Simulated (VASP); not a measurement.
OSZICAR of a VASP run on Ge$_{32}$H$_{6}$N:

### OSZICAR
```
       N       E                     dE             d eps       ncg     rms          rms(c)
DAV:   1    -0.168820682520E+03   -0.16882E+03   -0.59174E-04  5672   0.101E-01    0.225E-02
DAV:   2    -0.168820776019E+03   -0.93500E-04   -0.28029E-03  5572   0.212E-01    0.330E-02
DAV:   3    -0.168820561345E+03    0.21467E-03   -0.87365E-04  4944   0.118E-01    0.691E-03
DAV:   4    -0.168820566917E+03   -0.55712E-05   -0.45409E-05  4312   0.138E-02    0.871E-03
DAV:   5    -0.168820564779E+03    0.21371E-05   -0.73278E-06  3672   0.434E-03    0.805E-03
DAV:   6    -0.168820558476E+03    0.63038E-05   -0.51631E-05  4182   0.674E-03    0.681E-03
DAV:   7    -0.168820555825E+03    0.26508E-05   -0.25941E-05  4080   0.468E-03    0.561E-03
DAV:   8    -0.168820555314E+03    0.51036E-06   -0.14561E-06  2528   0.231E-03
   1 F= -.16882056E+03 E0= -.16881223E+03  d E =-.166456E-01  mag=     1.0000
```

Task: Which electronic solver shows in the log?

Result: It is blocked Davidson (ALGO = Normal, or the opening steps of other solvers). The INCAR had ALGO = Normal.

Task: How was spin treated?

Result: Collinear spin (ISPIN = 2): the summary line carries one mag value, 1.00 μB in the cell.

Task: Can the final energy be trusted as converged?

Result: The calculation finished and met its thresholds. It stopped with EDIFF = 1E-6, NELM = 100 (PBE GGA, plane waves, VASP's PBE PAW potentials (set 64)). This is a static run at fixed geometry. Forces of up to 0.15 eV/Å remain, so the energy is converged for this structure, which is not fully relaxed.

The cell is a thin Ge(111) slab (diamond structure) with vacuum, with one NH$_2$ group on its top face and H atoms capping the bottom one. The total moment is imposed (NUPDOWN), so this need not be the lowest spin state.
